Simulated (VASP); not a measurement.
The input files of a VASP run:

**KPOINTS**
```
Automatic mesh
0
Gamma
5 5 5
0 0 0
```

### INCAR
```
SYSTEM = Mg2Si
PREC = Accurate
ENCUT = 520
EDIFF = 1E-6
NELM = 60
ALGO = Normal
LREAL = .FALSE.
LASPH = .TRUE.
ISMEAR = 0
SIGMA = 0.05
GGA = PE
LWAVE = .FALSE.
LCHARG = .FALSE.
ISIF = 2
```

### POSCAR
```
Mg2Si
1
    0.0000000000     3.2385000000     3.2385000000
    3.2385000000     0.0000000000     3.2385000000
    3.2385000000     3.2385000000     0.0000000000
Mg Si
2 1
Direct
  0.2500000000   0.2500000000   0.2500000000
  0.7500000000   0.7500000000   0.7500000000
  0.0000000000   0.0000000000   0.0000000000
```

POTCAR, in this order: Si Mg (PBE.64 set). Program: vasp_std.

Output of the run:

**standard output**
```
 POSCAR found type information on POSCAR MgSi
 POSCAR found :  2 types and       3 ions
 Reading from existing POTCAR
 Reading from existing POTCAR
 WARNING: type information on POSCAR and POTCAR are incompatible
 POTCAR overwrites the type information in POSCAR
 typ   1 type information:  Mg Si
 WARNING: type information on POSCAR and POTCAR are incompatible
 POTCAR overwrites the type information in POSCAR
 typ   2 type information:  Si Mg
 LDA part: xc-table for (Slater+PW92), standard interpolation
 POSCAR, INCAR and KPOINTS ok, starting setup
 WAVECAR not read
 entering main loop
       N       E                     dE             d eps       ncg     rms          rms(c)
DAV:   1     0.116512067653E+02    0.11651E+02   -0.38941E+03   188   0.844E+02
DAV:   2    -0.100347896168E+02   -0.21686E+02   -0.21114E+02   271   0.902E+01
DAV:   3    -0.107649129665E+02   -0.73012E+00   -0.72729E+00   210   0.171E+01
DAV:   4    -0.107730547389E+02   -0.81418E-02   -0.81405E-02   254   0.210E+00
DAV:   5    -0.107731174220E+02   -0.62683E-04   -0.62682E-04   201   0.153E-01    0.214E+00
DAV:   6    -0.107639969615E+02    0.91205E-02   -0.77577E-03   221   0.547E-01    0.128E+00
DAV:   7    -0.107595199625E+02    0.44770E-02   -0.16839E-02   221   0.866E-01    0.174E-01
DAV:   8    -0.107596612920E+02   -0.14133E-03   -0.11400E-03   199   0.215E-01    0.349E-02
DAV:   9    -0.107596889515E+02   -0.27660E-04   -0.38377E-05   233   0.463E-02    0.158E-02
DAV:  10    -0.107596963027E+02   -0.73512E-05   -0.14266E-05   195   0.239E-02    0.502E-03
DAV:  11    -0.107596961776E+02    0.12507E-06   -0.80944E-07   111   0.527E-03
   1 F= -.10759696E+02 E0= -.10759687E+02  d E =-.181919E-04
```

### OUTCAR
```
------------------------ aborting loop because EDIFF is reached ----------------------------------------
  FORCE on cell =-STRESS in cart. coord.  units (eV):
  Direction    XX          YY          ZZ          XY          YZ          ZX
  --------------------------------------------------------------------------------------
  Total       -2.3886892     -2.3886892     -2.3886892      0.0000000     -0.0000000      0.0000000
  in kB      -56.3389210    -56.3389210    -56.3389210      0.0000000     -0.0000000      0.0000000
  external PRESSURE =     -56.3389210 kB  Pullay stress =       0.0000000 kB
  volume of cell :       67.93
      direct lattice vectors                 reciprocal lattice vectors
     0.000000000  3.238500000  3.238500000    -0.154392466  0.154392466  0.154392466
     3.238500000  0.000000000  3.238500000     0.154392466 -0.154392466  0.154392466
     3.238500000  3.238500000  0.000000000     0.154392466  0.154392466 -0.154392466
  FREE ENERGIE OF THE ION-ELECTRON SYSTEM (eV)
  ---------------------------------------------------
  free  energy   TOTEN  =       -10.7596961776 eV

  energy  without entropy=      -10.7596779857  energy(sigma->0) =      -10.75968708
```
(Selected blocks of OUTCAR.)

**Question.** Read input and log: which fault does this run have?
A) ISPIN is misspelt, so the run is not spin-polarised
B) LEPSILON was set with a meta-GGA
C) POTCAR lists the elements in another order than POSCAR
D) fractional coordinates stand under the word Cartesian

**Answer.** C, POTCAR lists the elements in another order than POSCAR. The run ends without an error. Against the sound run, the pressure falls by 2.90 GPa; the band gap falls by 0.19 eV.

To mend it, use POTCAR Mg Si of the PBE.64 set.

The mended run (PBE GGA, plane waves, VASP's PBE PAW potentials (set 64)) converges, and its OSZICAR ends with
```
   1 F= -.88277721E+01 E0= -.88277721E+01  d E =-.196290E-10
```

The compound is Mg2Si in the antifluorite structure. The cell was not relaxed at this level.
